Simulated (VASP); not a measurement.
# Pb4Br8Cl (a cell with a defect) in VASP: notebook, part 2 of 2

VASP 6.6.1.

**3. Single point, PBE**

File INCAR:

```
PREC = Accurate ; ENCUT = 520
EDIFF = 1E-6 ; ISMEAR = -1
SIGMA = 0.1 ; LREAL = F
LASPH = T ; NELM = 100
ALGO = Fast ; ISIF = 2
LWAVE = F ; LCHARG = F
GGA = PE ; NBANDS = 72
```

File KPOINTS:

```
regular mesh
0
Gamma
  2 2 3
```

File POSCAR:

```
Pb4Br8Cl
1.0
    8.0107940000     -0.0351970000      0.0033120000
   -0.0416650000      9.4823390000     -0.1485200000
    0.0019450000     -0.0736670000      4.6517760000
Br Pb Cl
8 4 1
Direct
    0.8581570385      0.0572061228      0.2623331470
    0.1213337351      0.9180514034      0.7409022139
    0.3911892129      0.4428007415      0.2653434188
    0.6546994216      0.5900285348      0.7482472659
    0.4861461978      0.8279866086      0.2791863699
    0.5542174740      0.1769077091      0.7695858022
    0.9670393245      0.6545972314      0.2308356951
    0.0229394297      0.3560152423      0.7148223406
    0.2833366417      0.0794122239      0.3008949469
    0.7242630652      0.9261642817      0.7452020819
    0.7597441337      0.4146250809      0.2393861709
    0.2468496929      0.6043828307      0.7581348224
    0.0694286220      0.2912582117      0.2066246788
```

Potentials or basis: VASP PAW PBE potentials, release 64 (Br, Pb_d, Cl).

The run is started by

```bash
$ cat potpaw_PBE.64/Br/POTCAR potpaw_PBE.64/Pb_d/POTCAR potpaw_PBE.64/Cl/POTCAR > POTCAR
$ mpirun -np 1 vasp_std > vasp.out
```

OUTCAR:

```text
PREC = Accurate
   ENCUT = 520
   EDIFF = 1E-6
   ISMEAR = -1
   LREAL = F
   LASPH = T
   NELM = 100
   ISIF = 2
   GGA = PE

 ion  position               nearest neighbor table
   1  0.858  0.057  0.262-  10 2.81  10 2.88   9 3.42
   2  0.121  0.918  0.741-   9 2.89  12 3.15  10 3.18   9 3.25
   3  0.391  0.443  0.265-  12 2.96  11 2.97  12 3.09
   4  0.655  0.590  0.748-  11 2.98  11 2.99  10 3.23  12 3.27
   5  0.486  0.828  0.279-   9 2.90  10 3.01  10 3.28
   6  0.554  0.177  0.770-  10 2.75   9 3.19   9 3.43
   7  0.967  0.655  0.231-  11 2.81  12 3.17  12 3.37
   8  0.023  0.356  0.715-  13 2.42  13 2.45  12 2.95  11 3.12  11 3.26
   9  0.283  0.079  0.301-  13 2.70   2 2.89   5 2.90   6 3.19   2 3.25   1 3.42   6 3.43
  10  0.724  0.926  0.745-   6 2.75   1 2.81   1 2.88   5 3.01   2 3.18   4 3.23   5 3.28
  11  0.760  0.415  0.239-  13 2.75   7 2.81   3 2.97   4 2.98   4 2.99   8 3.12   8 3.26
  12  0.247  0.604  0.758-   8 2.95   3 2.96   3 3.09   2 3.15   7 3.17   4 3.27   7 3.37
  13  0.069  0.291  0.207-   8 2.42   8 2.45   9 2.70  11 2.75

  LATTYP: Found a triclinic cell.
 ALAT       =    13.4934925960
 B/A-ratio  =     0.3447854322
 C/A-ratio  =     0.5936840999
 COS(alpha) =     0.0009010202
 COS(beta)  =     0.0068011936
 COS(gamma) =     0.7117048873

  Lattice vectors:

 A1 = (  -0.0455550000,   9.6296730000,  -9.4520720000)
 A2 = (  -0.0019450000,   0.0736670000,  -4.6517760000)
 A3 = (  -8.0107940000,   0.0351970000,  -0.0033120000)

Analysis of symmetry for initial positions (statically):
=====================================================================
 Subroutine PRICEL returns:
 Original cell was already a primitive cell.

 Routine SETGRP: Setting up the symmetry group for a
 triclinic supercell.

 Subroutine GETGRP returns: Found  1 space group operations
 (whereof  1 operations were pure point group operations)
 out of a pool of  2 trial point group operations.

The static configuration has the point symmetry C_1 .

Analysis of symmetry for dynamics (positions and initial velocities):
=====================================================================
 Subroutine PRICEL returns:
 Original cell was already a primitive cell.

 Routine SETGRP: Setting up the symmetry group for a
 triclinic supercell.

 Subroutine GETGRP returns: Found  1 space group operations
 (whereof  1 operations were pure point group operations)
 out of a pool of  2 trial point group operations.

The dynamic configuration has the point symmetry C_1 .

 Subroutine INISYM returns: Found  1 space group operations
 (whereof  1 operations are pure point group operations),
 and found     1 'primitive' translations

----------------------------------------------------------------------------------------

                                     Primitive cell

  volume of cell :     353.2593

  direct lattice vectors                    reciprocal lattice vectors
     8.010794000 -0.035197000  0.003312000     0.124833996  0.000547834 -0.000043520
    -0.041665000  9.482339000 -0.148520000     0.000462789  0.105487408  0.001670339
     0.001945000 -0.073667000  4.651776000    -0.000074104  0.003367569  0.215025019
[... 73 lines left out ...]
   total plane-waves  NPLWV = 155520
   dimension x,y,z NGX =    60 NGY =   72 NGZ =   36
   dimension x,y,z NGXF=   120 NGYF=  144 NGZF=   72
   ions per type =               8   4   1
   NGX,Y,Z   is equivalent  to a cutoff of  12.45, 12.62, 12.86 a.u.
   NGXF,Y,Z  is equivalent  to a cutoff of  24.90, 25.24, 25.73 a.u.
 SYSTEM =  unknown system
   PREC   = accura    normal or accurate (medium, high low for compatibility)
   ISTART =      0    job   : 0-new  1-cont  2-samecut
   ICHARG =      2    charge: 1-file 2-atom 10-const
   ISPIN  =      1    spin polarized calculation?
   LNONCOLLINEAR =      F non collinear calculations
   LSORBIT =      F    spin-orbit coupling
   LASPH  =      T    aspherical Exc in radial PAW
   ENCUT  =  520.0 eV  38.22 Ry    6.18 a.u.  14.89 17.63  8.65*2*pi/ulx,y,z
   NELM   =    100;   NELMIN=  2; NELMDL= -5     # of ELM steps
   EDIFF  = 0.1E-05   stopping-criterion for ELM
   LREAL  =      F    real-space projection
   EDIFFG = 0.1E-04   stopping-criterion for IOM
   NSW    =      0    number of steps for IOM
   IBRION =     -1    ionic relax: 0-MD 1-quasi-New 2-CG
   NFREE  =      0    steps in history (QN), initial steepest desc. (CG)
   ISIF   =      2    stress and relaxation
   ISYM   =      2    0-nonsym 1-usesym 2-fastsym
   POTIM  = 0.5000    time-step for ionic-motion
   TEBEG  =    0.0;   TEEND  =   0.0 temperature during run
   PSTRESS=    0.0 pullay stress
   NELECT =     119.0000    total number of electrons
   NUPDOWN=      -1.0000    fix difference up-down
   EMIN   =  10.00;   EMAX   =-10.00  energy-range for DOS
   EFERMI =   0.00;   METHOD = LEGACY
   ISMEAR =    -1;   SIGMA  =   0.10  broadening in eV -4-tet -1-fermi 0-gaus
   EFERMI_NEDOS =   21; number of points for ismear=-14 and -15
   IALGO  =     68    algorithm
   IMIX   =      4    mixing-type and parameters
     AMIX     =   0.40;   BMIX     =  1.00
     AMIX_MAG =   1.60;   BMIX_MAG =  1.00
  volume/ion in A,a.u.               =      27.17       183.38
  Fermi-wavevector in a.u.,A,eV,Ry     =   1.139093  2.152574 17.654013  1.297533
  Thomas-Fermi vector in A             =   2.275797
   LORBIT       =      0    0 simple, 1 ext, 2 COOP (PROOUT), +10 PAW based schemes
   GGA     = PE    functional components
   LHFCALC =     F    Hartree Fock is set to
   AEXX    =    0.0000 exact exchange contribution
   IVDW    =     0    specifies the selected vdW correction
   LEPSILON=     F    determine dielectric tensor
   LRPA    =     F    only Hartree local field effects (RPA)
 non-spin polarized calculation
 RMM-DIIS sequential band-by-band and
  energy-cutoff  :      520.00
  volume of cell :      353.26
 maximum number of plane-waves:      9538
 NGX is ok and might be reduce to    60
   NGX = 29   NGY = 35   NGZ = 17

 number of electron     119.0000011 magnetization

 Free energy of the ion-electron system (eV)
  ---------------------------------------------------
  ext. energy  EPLUGINS =         0.00000000
  ---------------------------------------------------
  free energy    TOTEN  =       -36.14737480 eV

  energy without entropy =      -36.06272405  energy(sigma->0) =      -36.10504943

 E-fermi :   4.5036     XC(G=0):  -9.3548

 val. band max:        4.4215555576   @ k =   0.5000   0.5000   0.3333
 cond. band min:       4.8041291479   @ k =  -0.0000   0.5000   0.0000
 fundamental gap:      0.3825735903
 Fermi energy:         4.5035966480

 k-point     1 :       0.0000    0.0000    0.0000
  band No.  band energies     occupation
      1     -13.5124      2.00000
      2     -12.9753      2.00000
      3     -12.9619      2.00000
      4     -12.9487      2.00000
      5     -12.9253      2.00000
      6     -12.9112      2.00000
[... 581 lines left out ...]
     70       8.3232      0.00000
     71       8.4165      0.00000
 [bands above 71 left out]

------------------------ aborting loop because EDIFF is reached ----------------------------------------

  FORCE on cell =-STRESS in cart. coord.  units (eV):
  Direction    XX          YY          ZZ          XY          YZ          ZX
  --------------------------------------------------------------------------------------
  -------------------------------------------------------------------------------------
  Total       19.6779149     18.3023675     23.8707621      0.3766460     -0.4185057      0.3104123
  in kB       89.2474874     83.0088109    108.2637848      1.7082453     -1.8980965      1.4078484
  external PRESSURE =      93.5066943 kB  Pullay stress =       0.0000000 kB

 VOLUME and BASIS-vectors are now :
 -----------------------------------------------------------------------------
  energy-cutoff  :      520.00
  volume of cell :      353.26
      direct lattice vectors                 reciprocal lattice vectors
     8.010794000 -0.035197000  0.003312000     0.124833996  0.000547834 -0.000043520
    -0.041665000  9.482339000 -0.148520000     0.000462789  0.105487408  0.001670339
     0.001945000 -0.073667000  4.651776000    -0.000074104  0.003367569  0.215025019

 POSITION                                       TOTAL-FORCE (eV/Angst)
 -----------------------------------------------------------------------------------
      6.87265      0.49292      1.21466        -0.563341     -0.536539      0.168952
      0.93517      8.64642      3.31056         0.538647      0.124704      0.463123
      3.11580      4.16547      1.16985         0.007173      0.132124     -0.256674
      5.22153      5.51669      3.39522        -0.076855     -0.113093      0.141406
      3.86046      7.81357      1.17735        -0.354956     -0.269946     -0.326090
      4.43385      1.60130      3.55550        -0.880540      0.637934      0.013960
      7.71993      6.15607      0.97978         0.787498      0.509360      0.186142
      0.17032      3.32239      3.27239        -0.013768      0.109342     -0.086021
      2.26703      0.72087      1.38884         0.587896     -0.462149     -0.114338
      5.76478      8.70181      3.33136         0.284275     -1.145292      0.149683
      6.06934      3.88724      1.05451        -1.049587      0.086131      0.001119
      1.95376      5.66642      3.43773         0.212409      0.323656      0.073223
      0.54445      2.74414      0.91814         0.521148      0.603770     -0.414486
 -----------------------------------------------------------------------------------
    total drift:                                0.000295     -0.000085     -0.000201

  FREE ENERGIE OF THE ION-ELECTRON SYSTEM (eV)
  ---------------------------------------------------
  free  energy   TOTEN  =       -36.1473748044 eV

  energy  without entropy=      -36.0627240504  energy(sigma->0) =      -36.10504943
```

Wall time 2.5 min (1 thread of Intel Xeon 6975P-C (Granite Rapids), shared host); peak memory 0.48 GiB.

What came out:

| Quantity | Value |
| --- | --- |
| Free energy | -36.1474 eV |
| Pressure | 9.4 GPa |
| Largest force | 1.190 eV/Å |
| Band gap on the k mesh | none (metal or under the smearing width) |

Forces in eV/Å, atoms in the order of the input:
```
Br  -0.563 -0.537  0.169
Br   0.539  0.125  0.463
Br   0.007  0.132 -0.257
Br  -0.077 -0.113  0.141
Br  -0.355 -0.270 -0.326
Br  -0.881  0.638  0.014
Br   0.787  0.509  0.186
Br  -0.014  0.109 -0.086
Pb   0.588 -0.462 -0.114
Pb   0.284 -1.145  0.150
Pb  -1.050  0.086  0.001
Pb   0.212  0.324  0.073
Cl   0.521  0.604 -0.414
```

Caveat: the k mesh is coarse (spacing up to 0.45 Å⁻¹), so the values aren't converged; an odd number of electrons without spin polarisation forces a metal; a magnetic or distorted state may lie lower.

**4. Single point, PBE**

File INCAR:

```
PREC = Accurate
ENCUT = 520
EDIFF = 1E-6
ISMEAR = -1
SIGMA = 0.1
LREAL = False
LASPH = True
NELM = 100
ALGO = Fast
ISIF = 2
LWAVE = False
LCHARG = True
GGA = PE
LELF = True
LVHAR = True
NBANDS = 72
```

File KPOINTS:

```
Automatic mesh
0
Gamma
  2 2 3
```

File POSCAR:

```
Pb4Br8Cl
1.0
    8.0107940000     -0.0351970000      0.0033120000
   -0.0416650000      9.4823390000     -0.1485200000
    0.0019450000     -0.0736670000      4.6517760000
Br Pb Cl
8 4 1
Direct
    0.8537247061      0.0501171780      0.2834854617
    0.1198956865      0.9065950449      0.7597103561
    0.4059227435      0.4482799466      0.2627792313
    0.6533809505      0.5882177710      0.7603575722
    0.4811558424      0.8244507348      0.2685885638
    0.5468442316      0.1792201798      0.7659226569
    0.9703085770      0.6612763389      0.2251682153
    0.0195781960      0.3602170381      0.7072227019
    0.2876816209      0.0801799626      0.2994835793
    0.7211431687      0.9247922446      0.7419535502
    0.7581638994      0.4123472190      0.2342571461
    0.2513331124      0.6073724139      0.7595796822
    0.0563688031      0.3023942365      0.2058540434
```

Potentials or basis: VASP PAW PBE potentials, release 64 (Br, Pb_d, Cl).

The run is started by

```bash
$ cat potpaw_PBE.64/Br/POTCAR potpaw_PBE.64/Pb_d/POTCAR potpaw_PBE.64/Cl/POTCAR > POTCAR
$ mpirun -np 1 vasp_std > vasp.out
```

OUTCAR:

```text
PREC = Accurate
   ENCUT = 520
   EDIFF = 1E-6
   ISMEAR = -1
   LREAL = False
   LASPH = True
   NELM = 100
   ISIF = 2
   GGA = PE

 ion  position               nearest neighbor table
   1  0.854  0.050  0.283-  10 2.69  10 2.95
   2  0.120  0.907  0.760-  12 3.04   9 3.05  10 3.20   9 3.24
   3  0.406  0.448  0.263-  11 2.85  12 2.99  12 3.09
   4  0.653  0.588  0.760-  11 2.93  11 3.04  12 3.23  10 3.24
   5  0.481  0.824  0.269-   9 2.89  10 3.05  10 3.27
   6  0.547  0.179  0.766-  10 2.80   9 3.12   9 3.38
[... 815 lines left out ...]
  energy-cutoff  :      520.00
  volume of cell :      353.26
      direct lattice vectors                 reciprocal lattice vectors
     8.010794000 -0.035197000  0.003312000     0.124833996  0.000547834 -0.000043520
    -0.041665000  9.482339000 -0.148520000     0.000462789  0.105487408  0.001670339
     0.001945000 -0.073667000  4.651776000    -0.000074104  0.003367569  0.215025019

 POSITION                                       TOTAL-FORCE (eV/Angst)
 -----------------------------------------------------------------------------------
      6.83748      0.42430      1.31410        -0.009970      0.122377     -0.518997
      0.92416      8.53646      3.39975         0.624251      0.663081      0.137041
      3.23360      4.21710      1.15716        -1.106716     -0.173695     -0.160657
      5.21107      5.49867      3.45182         0.081326      0.097154     -0.202691
      3.82061      7.78100      1.12856        -0.345153     -0.054972     -0.072091
      4.37468      1.62376      3.53809        -0.737716      0.391976      0.126771
      7.74583      6.21971      0.95243         0.541420      0.099903      0.299690
      0.14320      3.36291      3.23641         0.189231      0.000652      0.315835
      2.30180      0.72811      1.38218         0.025610     -0.304177     -0.044228
      5.73984      8.68915      3.31644         0.086290     -1.280685      0.608502
      6.05677      3.86607      1.03098        -1.022592      0.536870      0.134229
      1.98955      5.69451      3.44402         0.104706      0.145826      0.060980
      0.43936      2.85026      0.91286         1.569313     -0.244311     -0.684383
 -----------------------------------------------------------------------------------
    total drift:                               -0.000372     -0.000139     -0.000335

  FREE ENERGIE OF THE ION-ELECTRON SYSTEM (eV)
  ---------------------------------------------------
  free  energy   TOTEN  =       -36.1244575128 eV

  energy  without entropy=      -36.0487882108  energy(sigma->0) =      -36.08662286
```

OSZICAR:

```text
N       E                     dE             d eps       ncg     rms          rms(c)
DAV:   1     0.137887130860E+04    0.13789E+04   -0.52602E+04  1152   0.165E+03
DAV:   2     0.209056423542E+03   -0.11698E+04   -0.11290E+04  1176   0.430E+02
DAV:   3    -0.211865163344E+02   -0.23024E+03   -0.22248E+03  1512   0.209E+02
DAV:   4    -0.372975550769E+02   -0.16111E+02   -0.15835E+02  1408   0.559E+01
DAV:   5    -0.378767310405E+02   -0.57918E+00   -0.57740E+00  1408   0.111E+01    0.184E+01
RMM:   6    -0.362519177697E+02    0.16248E+01   -0.21115E+00  1329   0.468E+00    0.109E+01
RMM:   7    -0.362132173342E+02    0.38700E-01   -0.29860E+00  1479   0.455E+00    0.211E+00
RMM:   8    -0.361467771431E+02    0.66440E-01   -0.54018E-01  1236   0.396E+00    0.617E-01
RMM:   9    -0.361218433515E+02    0.24934E-01   -0.76008E-02  1530   0.204E+00    0.183E-01
RMM:  10    -0.361244400094E+02   -0.25967E-02   -0.27188E-02  1558   0.649E-01    0.139E-01
RMM:  11    -0.361243796594E+02    0.60350E-04   -0.41219E-03  1788   0.313E-01    0.690E-02
RMM:  12    -0.361244422002E+02   -0.62541E-04   -0.88099E-04  1614   0.129E-01    0.196E-02
RMM:  13    -0.361244559395E+02   -0.13739E-04   -0.19420E-04  1879   0.596E-02    0.107E-02
RMM:  14    -0.361244571615E+02   -0.12220E-05   -0.28284E-05  1502   0.209E-02    0.285E-03
RMM:  15    -0.361244575128E+02   -0.35125E-06   -0.75648E-06  1218   0.125E-02
   1 F= -.36124458E+02 E0= -.36086623E+02  d E =-.756693E-01
```

Wall time 2.6 min (1 thread of Intel Xeon 6975P-C (Granite Rapids), shared host); peak memory 0.47 GiB.

What came out:

| Item | Value |
| --- | --- |
| Free energy | -36.1245 eV |
| Pressure | 9.3 GPa |
| Largest force | 1.729 eV/Å |
| Band gap on the k mesh | none (metal or under the smearing width) |

Forces in eV/Å, atoms in the order of the input:
```
Br  -0.010  0.122 -0.519
Br   0.624  0.663  0.137
Br  -1.107 -0.174 -0.161
Br   0.081  0.097 -0.203
Br  -0.345 -0.055 -0.072
Br  -0.738  0.392  0.127
Br   0.541  0.100  0.300
Br   0.189  0.001  0.316
Pb   0.026 -0.304 -0.044
Pb   0.086 -1.281  0.609
Pb  -1.023  0.537  0.134
Pb   0.105  0.146  0.061
Cl   1.569 -0.244 -0.684
```

Stress tensor (GPa, compression positive):
```
 8.88 -0.50 -0.27
-0.50  7.22 -0.34
-0.27 -0.34 11.95
```

Levels at points of the mesh, in eV from the Fermi level:
| k point | band 56 | band 57 | band 58 | band 59 | band 60 | band 61 | band 62 | band 63 |
| --- | --- | --- | --- | --- | --- | --- | --- | --- |
| (0.00, 0.00, 0.00) | -2.17 | -1.86 | -1.81 | -1.44 | 0.68 | 1.57 | 1.84 | 1.96 |
| (0.50, 0.00, 0.00) | -2.02 | -1.90 | -1.79 | -1.21 | 0.70 | 1.25 | 1.45 | 1.85 |
| (0.00, 0.50, 0.00) | -2.12 | -1.95 | -1.85 | -1.26 | 0.58 | 1.74 | 1.78 | 1.91 |
| (0.50, 0.50, 0.00) | -2.05 | -1.96 | -1.60 | -1.19 | 0.68 | 1.28 | 1.35 | 1.69 |

Caveat: the k mesh is coarse (spacing up to 0.45 Å⁻¹), so the values aren't converged; an odd number of electrons without spin polarisation forces a metal; a magnetic or distorted state may lie lower. The run has no spin-orbit coupling, so splittings on Pb are missing.
